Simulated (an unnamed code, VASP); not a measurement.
## La2AgSb4Au (LaAg0.54Au0.46Sb2, tetragonal ZrCuSi2-type): VASP beside the unnamed code

Wanted: the spread between two codes on one cell, functional and k mesh. The cell is invented: As first built, before any earlier steps moved the atoms or strained the cell (in the runner's words): 2x2x1 conventional cells of the LaAgSb2 type (32 atoms: 4 Ag, 16 Sb, 8 La, 4 Au); Ag/Au share their sites, the best of 600 random draws by like-pair counts in two shells; start lattice by linear mixing of the end members' cells; atoms moved at random by 0.02 A. It may not be a known or stable phase. Of the first pair: The structure shown is the start of the unnamed-code relaxation below; VASP solves that cell, so the two are compared at the walk's first step.

Method: plane waves, with VASP 6.6.1 beside it; PBE with D3(BJ), in the unnamed code.

### Step 1. The starting structure

The cell holds 32 atoms: 4 Ag, 16 Sb, 8 La and 4 Au. Its edges and angles: a = 8.904 Å, b = 8.913 Å, c = 10.795 Å, α = 90.2°, β = 90.0°, γ = 90.0°. It derives from LaAgSb2 (LaAgSb2 type, space group 129), repeated 2×2×1. As first built, before any earlier steps moved the atoms or strained the cell (in the runner's words): 2x2x1 conventional cells of the LaAgSb2 type (32 atoms: 4 Ag, 16 Sb, 8 La, 4 Au); Ag/Au share their sites, the best of 600 random draws by like-pair counts in two shells; start lattice by linear mixing of the end members' cells; atoms moved at random by 0.02 A.

### Step 2. The unnamed code: relaxation, PBE with D3(BJ)

The unnamed code runs on its default PAW (the set named soft_2) files.

The two programs are compared at the cell with which this relaxation starts, whose forces are those of its first step.

The input, input.yaml:

```yaml
crystal:
  lattice:
    - [8.90414, -8.0e-05, -0.00019]
    - [-8.0e-05, 8.91274, -0.01411]
    - [-0.00024, -0.0172, 10.79542]
  atoms:
    - { symbol: Ag, position: [0.00064, 0.99607, 0.00085] }
    - { symbol: Ag, position: [0.25064, 0.75447, 0.00049] }
    - { symbol: Ag, position: [0.50062, 0.99601, 0.00086] }
    - { symbol: Ag, position: [0.75063, 0.75449, 0.00048] }
    - { symbol: Sb, position: [0.00062, 0.25339, 0.83366] }
    - { symbol: Sb, position: [0.25063, 0.99856, 0.17505] }
    - { symbol: Sb, position: [0.00061, 0.00071, 0.5006] }
    - { symbol: Sb, position: [0.25064, 0.25104, 0.50086] }
    - { symbol: Sb, position: [0.00063, 0.75195, 0.82632] }
    - { symbol: Sb, position: [0.25064, 0.49713, 0.16768] }
    - { symbol: Sb, position: [0.00062, 0.49948, 0.50049] }
    - { symbol: Sb, position: [0.25065, 0.74979, 0.50073] }
    - { symbol: Sb, position: [0.50065, 0.25338, 0.8337] }
    - { symbol: Sb, position: [0.75063, 0.99855, 0.17506] }
    - { symbol: Sb, position: [0.50061, 0.00073, 0.50062] }
    - { symbol: Sb, position: [0.75065, 0.25104, 0.50086] }
    - { symbol: Sb, position: [0.50064, 0.75196, 0.82626] }
    - { symbol: Sb, position: [0.75061, 0.49714, 0.16766] }
    - { symbol: Sb, position: [0.50061, 0.49948, 0.50049] }
    - { symbol: Sb, position: [0.75065, 0.74978, 0.50072] }
    - { symbol: La, position: [0.00062, 0.24984, 0.25531] }
    - { symbol: La, position: [0.25063, 0.00301, 0.743] }
    - { symbol: La, position: [0.00063, 0.7475, 0.25834] }
    - { symbol: La, position: [0.25064, 0.50067, 0.74603] }
    - { symbol: La, position: [0.50063, 0.24983, 0.25532] }
    - { symbol: La, position: [0.75064, 0.00301, 0.74299] }
    - { symbol: La, position: [0.50063, 0.74751, 0.25835] }
    - { symbol: La, position: [0.75064, 0.50068, 0.74602] }
    - { symbol: Au, position: [0.25064, 0.23873, 0.99975] }
    - { symbol: Au, position: [0.00063, 0.51176, 0.0016] }
    - { symbol: Au, position: [0.75064, 0.23871, 0.99977] }
    - { symbol: Au, position: [0.50062, 0.51184, 0.00158] }
kpoints:
  mp_grid: { grid: [3, 3, 2], shift: [0.0, 0.0, 0.5] }
hamiltonian:
  xc: pbe
  dispersion: d3bj
scf:
  occupations: { method: methfessel_paxton, width: 0.15 }
output:
  forces: true
  stress: true
relax:
  f_tol: 0.02
  max_steps: 25
  cell: { stress_tol: 0.1 }
```

On the command line:

```
dft run input.yaml --threads 8 --pin off --max-ram 15360MiB --backend cpu --events-out ev --progress --plain --runs-dir out
```

Numbers of over 12 decimals in the logs are rounded to 6 here.

The program printed:

```text
The last accepted step is kept in <dir> (removed where the run ends without a failure and the disk answers)
Engine: dft, aarch64-unknown-linux-gnu
Pseudopotentials: kind: paw
Pseudopotential: Ag, paw, valence charge 19, recommended cutoff 420 eV (normal), Ag.paw
Pseudopotential: Sb, paw, valence charge 15, recommended cutoff 420 eV (normal), Sb.paw
Pseudopotential: La, paw, valence charge 11, recommended cutoff 420 eV (normal), La.paw
Pseudopotential: Au, paw, valence charge 19, recommended cutoff 420 eV (normal), Au.paw
Functional definition: PBE
  parameter kappa = 0.804
  parameter beta = 0.066725
  exchange = pbe_x(kappa = kappa, mu = beta*pi^2/3)
  correlation = pbe_c(beta = beta)
Crystal: 32 atoms, lattice volume = 856.725 Å³
Basis set: ecut = 420 eV, 16689 PW (Γ), exchange–correlation on 120×120×150 points (8 copies of the dense FFT grid, shifted against one another)
Bands: 288, of which v1, the nominal top of the filled ones, is band 240 counted from 1 (239 counted from 0)
Symmetry: 1 space group operations
Space group: P1 (ITA 1), of the structure as read, at distance tolerance 9.5e-5 Å
k-points: 9 of 18 (time reversal used)
Non-local potential: Ag, projectors of the file, l = 0: 3, l = 1: 2, l = 2: 2, l = 3: 1
Non-local potential: Sb, projectors of the file, l = 0: 2, l = 1: 2, l = 2: 2, l = 3: 2
Non-local potential: La, projectors of the file, l = 0: 3, l = 1: 2, l = 2: 2, l = 3: 3
Non-local potential: Au, projectors of the file, l = 0: 3, l = 1: 2, l = 2: 2, l = 3: 1
PAW form: soft (Blöchl's): semilocal exchange-correlation on the pseudo side does not see the compensation charge
PAW one-centre angular grid: Ag, 590 points (default); XC on 64 Gauss nodes
PAW one-centre angular grid: Sb, 590 points (default); XC on 64 Gauss nodes
PAW one-centre angular grid: La, 590 points (default); XC on 64 Gauss nodes
PAW one-centre angular grid: Au, 590 points (default); XC on 64 Gauss nodes
Initial density: superposition of atomic densities (neutral atoms: chi_scale 0, normalization atom), corrected by the library's trained network
Initial wavefunctions: pseudopotential atomic-orbital guess
Functional: x = pbe(κ = 0.804, μ = 0.219515), c = pbe(β = 0.066725)
SCF iter   1: F=—  HF=-236752.896068 eV  |F-HF|=—  |Δ(HF+E_count)|=         —  Δρ=2.79e-3  dr2=1.09e-1  ethr=1.77e-3  ⟨swp⟩=6.3  Hψ=9396  notcnv=0
preconditioner: auto → Kerker (q_TF=auto, 2.477 Å⁻¹)  [metal: Δε(μ)=0.020 eV  Ē_g=8.469 eV  σ=0.150 eV  W_gap=0.11  n_scr=220 (ndim 8)  ℏωp=19.7 eV  f_vac=0.000  D(μ)=6.52/eV (n_scr^D=28)]
SCF iter   2: F=—  HF=-236752.907354 eV  |F-HF|=—  |Δ(HF+E_count)|=   1.13e-2  S|Δr|=    0.00e0  Δρ=1.64e-3  dr2=4.17e-2  ethr=2.28e-5  ⟨swp⟩=2.7  Hψ=5144  notcnv=0
SCF iter   3: F=—  HF=-236752.909602 eV  |F-HF|=—  |Δ(HF+E_count)|=   2.25e-3  S|Δr|=    0.00e0  Δρ=4.21e-4  dr2=1.10e-2  ethr=8.70e-6  ⟨swp⟩=2.0  Hψ=2550  notcnv=0
SCF iter   4: F=—  HF=-236752.908847 eV  |F-HF|=—  |Δ(HF+E_count)|=   7.54e-4  S|Δr|=    0.00e0  Δρ=2.25e-4  dr2=3.76e-3  ethr=2.29e-6  ⟨swp⟩=2.0  Hψ=2988  notcnv=0
SCF iter   5: F=—  HF=-236752.908527 eV  |F-HF|=—  |Δ(HF+E_count)|=   3.20e-4  S|Δr|=    0.00e0  Δρ=1.62e-4  dr2=1.39e-3  ethr=7.83e-7  ⟨swp⟩=2.0  Hψ=2751  notcnv=0
SCF iter   6: F=—  HF=-236752.908386 eV  |F-HF|=—  |Δ(HF+E_count)|=   1.42e-4  S|Δr|=    0.00e0  Δρ=5.46e-5  dr2=2.16e-4  ethr=2.89e-7  ⟨swp⟩=2.0  Hψ=2812  notcnv=0
SCF iter   7: F=—  HF=-236752.908355 eV  |F-HF|=—  |Δ(HF+E_count)|=   3.02e-5  S|Δr|=    0.00e0  Δρ=2.56e-5  dr2=1.74e-5  ethr=4.49e-8  ⟨swp⟩=2.0  Hψ=3254  notcnv=0
SCF iter   8: F=—  HF=-236752.907850 eV  |F-HF|=—  |Δ(HF+E_count)|=   5.06e-4  S|Δr|=    0.00e0  Δρ=1.29e-5  dr2=4.00e-6  ethr=3.63e-9  ⟨swp⟩=2.0  Hψ=4769  notcnv=0
SCF iter   9: F=—  HF=-236752.907849 eV  |F-HF|=—  |Δ(HF+E_count)|=   3.74e-7  S|Δr|=    0.00e0  Δρ=5.01e-6  dr2=5.96e-7  ethr=8.34e-10  ⟨swp⟩=2.0  Hψ=4393  notcnv=0
SCF iter  10: F=-236752.907849 eV  HF=-236752.907849 eV  |F-HF|=3.00e-8  |Δ(HF+E_count)|=   5.40e-8  S|Δr|=    0.00e0  Δρ=2.03e-6  dr2=5.05e-8  ethr=2.08e-11  ⟨swp⟩=4.0  Hψ=11377  notcnv=0
SCF 1 converged in 10 iterations: F = -236752.907849 eV  dr2 = 5.05e-8
  greatest PAW one-centre occupation: 1.000 electrons in one spin orbital (limit 2), on the Ag atom at site 3 (counted from 0), in its partial waves of l = 0
relax step   1: F+E_penalty+E_count = -236752.90784916 eV  Δ(F+E_penalty+E_count) = +0.000e0 eV  max|allowed force component| = 2.941e-2 eV/Å  Δτ_max = 0.0000 Å  P = -3.114 GPa  Ω = 856.725 Å³  (10 SCF iters, dr2 threshold 1.00e-7 eV, accepted)
Crystal: 32 atoms, lattice volume = 773.953 Å³
Basis set: ecut = 420 eV, 15177 PW (Γ), exchange–correlation on 120×120×150 points (8 copies of the dense FFT grid, shifted against one another)
Initial density: handed on by an earlier stage of this run
Initial wavefunctions: those handed on with the density
[...]
eigensolver tolerance schedule: the retry pair's looser diagonalisation over-reported the residual by 1051.29 of it (diagonalisation noise at 0.85 of the residual, at the tolerance the schedule requests for it); recorded, not acted on — ethr = c·dr2/N_el stays at c = 1.0e-1
[...]
SCF converged after 6 iterations
Stability not checked: this state was not tested for a lower state beside it, because cold or Methfessel-Paxton smearing, or corrected tetrahedra, fill the levels in a way that the test cannot read (fill_not_monotonic; see scf.lower_state_search)
Free energy (F): -236753.315493 eV
Harris-Foulkes:  -236753.315493 eV  (|F-HF|=5.82e-11)
Internal energy: -236753.314627 eV  (E = F + TS)
E sigma→0 (E₀):  -236753.315276 eV
Entropy (-TS):   -0.000866 eV (-0.027 meV/atom)
Fermi energy:    13.114588 eV
Step filling:    the computed levels leave a gap of 0.0151 eV = 0.1 smearing widths at the electron count; against every level under it full and every level over it empty, smearing changes F+E_penalty+E_count by -10.434 meV and its σ→0 estimate by -10.218 meV
--- Per-component energies (eV) ---
  E_band       = -4683.198182
  E_kinetic    = 9406.029168
  E_local      = -55235.803573  (includes V_loc(G=0)·N_el)
  E_nonlocal   = 7188.930887
  E_hartree    = 25144.888210
  E_xc         = -4999.544405
  E_vxc        = -4787.151297  (∫ρ·V_xc dr)
  E_paw        = -170991.532968  (= ΣΔE_a)
  E_vpaw       = -11544.985059  (= ΣTr[D̂ρ^β])
  E_aug_tail   = 0.006853  (compensation charges beyond the density's cutoff)
  E_ewald      = -47249.200502
  E_disp       = -17.088298  (pairwise vdW)
  E_smearing   = -0.000866  (= −TS)
  E_closure    = 0.000000  (closes the sum)
  Σ components = -236753.315493   (vs F -236753.315493, Δ=0.00e0)
--- Forces (eV/Å), atoms counted from 1 ---
  atom   1  Ag    -0.00003149     0.00663260     0.00170417
  atom   2  Ag     0.00001025    -0.00665498    -0.00168971
  atom   3  Ag     0.00003107     0.00672599     0.00171989
  atom   4  Ag    -0.00002904    -0.00671519    -0.00172125
  atom   5  Sb    -0.00031639     0.00210894    -0.00779192
  atom   6  Sb     0.00017913     0.00394779    -0.00260365
  atom   7  Sb     0.00008979     0.00008045     0.00526492
  atom   8  Sb    -0.00016523     0.00032845     0.00527319
  atom   9  Sb    -0.00025258    -0.00406369     0.00253286
  atom  10  Sb     0.00020003    -0.00197195     0.00788339
  atom  11  Sb     0.00014856    -0.00020429    -0.00512056
  atom  12  Sb    -0.00013046    -0.00027836    -0.00532683
  atom  13  Sb     0.00009671     0.00207732    -0.00795096
  atom  14  Sb     0.00014538     0.00379357    -0.00262920
  atom  15  Sb     0.00005255     0.00028377     0.00533414
  atom  16  Sb    -0.00007699     0.00026386     0.00525202
  atom  17  Sb    -0.00007071    -0.00379143     0.00272151
  atom  18  Sb    -0.00006046    -0.00186223     0.00790517
  atom  19  Sb     0.00006096    -0.00011420    -0.00510732
  atom  20  Sb    -0.00003416    -0.00038334    -0.00534302
  atom  21  La    -0.00005148     0.00737908    -0.00940426
  atom  22  La     0.00022370    -0.00436716     0.00742492
  atom  23  La    -0.00012908     0.00431616    -0.00752139
  atom  24  La     0.00010189    -0.00748743     0.00933618
  atom  25  La    -0.00029240     0.00759042    -0.00942243
  atom  26  La    -0.00012255    -0.00398840     0.00736723
  atom  27  La     0.00011317     0.00393902    -0.00742039
  atom  28  La     0.00032158    -0.00757894     0.00931689
  atom  29  Au    -0.00007351     0.00230504     0.00301889
  atom  30  Au    -0.00001578    -0.00229828    -0.00300980
  atom  31  Au     0.00007077     0.00233670     0.00299199
  atom  32  Au     0.00000633    -0.00234931    -0.00298449
  max |Σ_I F_I| component: 4.21e-7 eV/Å
--- Stress (GPa, compression-positive) ---
        0.007676      -0.000747      -0.000065
       -0.000747      -0.010290       0.021651
       -0.000065       0.021651      -0.035798
  P = ⅓ Tr σ = -0.0128 GPa (-0.128 kbar)
--- Relaxed structure (4 steps of the walk, 3 accepted, 1 SCFs on fresh bases) ---
  F+E_penalty+E_count = -236753.31549254 eV   max|allowed force component| = 9.422e-3 eV/Å   (the final SCF, on the basis selected at the relaxed cell)
  cell:  # Å, volume = 816.4308 Å³
    - [8.789283, 4.7298986880981456e-5, -6.614100286208782e-6]
    - [4.71928469482467e-5, 8.798353, -0.011425]
    - [-1.9859034354996523e-5, -0.014104, 10.557601]
  atoms:
    - { symbol: Ag, position: [0.000632313, 0.996179, 0.000795694] }
    - { symbol: Ag, position: [0.250633, 0.754339, 0.0005498] }
    - { symbol: Ag, position: [0.500628, 0.996170, 0.000794265] }
    - { symbol: Ag, position: [0.750633, 0.754342, 0.00054922] }
    - { symbol: Sb, position: [0.000635121, 0.252501, 0.829861] }
    - { symbol: Sb, position: [0.250628, 0.998766, 0.177393] }
    - { symbol: Sb, position: [0.00062899, 0.000802592, 0.500476] }
    - { symbol: Sb, position: [0.250637, 0.250969, 0.500697] }
    - { symbol: Sb, position: [0.000635734, 0.751751, 0.823955] }
    - { symbol: Sb, position: [0.250630, 0.498013, 0.171482] }
    - { symbol: Sb, position: [0.000626444, 0.499545, 0.500645] }
    - { symbol: Sb, position: [0.250635, 0.749717, 0.500869] }
    - { symbol: Sb, position: [0.500630, 0.252499, 0.829865] }
    - { symbol: Sb, position: [0.750631, 0.998767, 0.177391] }
    - { symbol: Sb, position: [0.500630, 0.000797531, 0.500476] }
    - { symbol: Sb, position: [0.750634, 0.250969, 0.500700] }
    - { symbol: Sb, position: [0.500631, 0.751748, 0.823949] }
    - { symbol: Sb, position: [0.750632, 0.498012, 0.171478] }
    - { symbol: Sb, position: [0.500630, 0.499544, 0.500642] }
    - { symbol: Sb, position: [0.750634, 0.749719, 0.500869] }
    - { symbol: La, position: [0.000632069, 0.250052, 0.255352] }
    - { symbol: La, position: [0.250628, 0.00260206, 0.743383] }
    - { symbol: La, position: [0.000632545, 0.747914, 0.257963] }
    - { symbol: La, position: [0.250630, 0.500465, 0.745991] }
    - { symbol: La, position: [0.500637, 0.250048, 0.255351] }
    - { symbol: La, position: [0.750634, 0.00259568, 0.743385] }
    - { symbol: La, position: [0.500630, 0.747920, 0.257960] }
    - { symbol: La, position: [0.750626, 0.500466, 0.745994] }
    - { symbol: Au, position: [0.250635, 0.240926, 1.000109] }
    - { symbol: Au, position: [0.000632389, 0.509588, 0.00123518] }
    - { symbol: Au, position: [0.750631, 0.240923, 1.000106] }
    - { symbol: Au, position: [0.500629, 0.509593, 0.00123597] }
```

Run time: 4.8 min. Hardware: 8 threads of Arm Neoverse V2, shared host; peak memory 8 GiB.

The column dr2 measures how far the density is from self-consistency, as an energy; F and HF (Harris–Foulkes) agree once it is small.

(Part 1 of 2 ends here.)

[Lines on the potential files, build, host, timing and source positions are cut from VASP's logs without a mark.]

[Logs are printed without paths, hosts, clocks, repeated set-up lines and the standing remarks that a program may print on its own settings, such as how far it seeks lower states.]

[Hosts, paths, dates, database ids (printed as entryN), source tags and the programs' standing remarks are cut or masked in the printed files.]

[VASP runs that did not converge can be left out without a line of their own.]
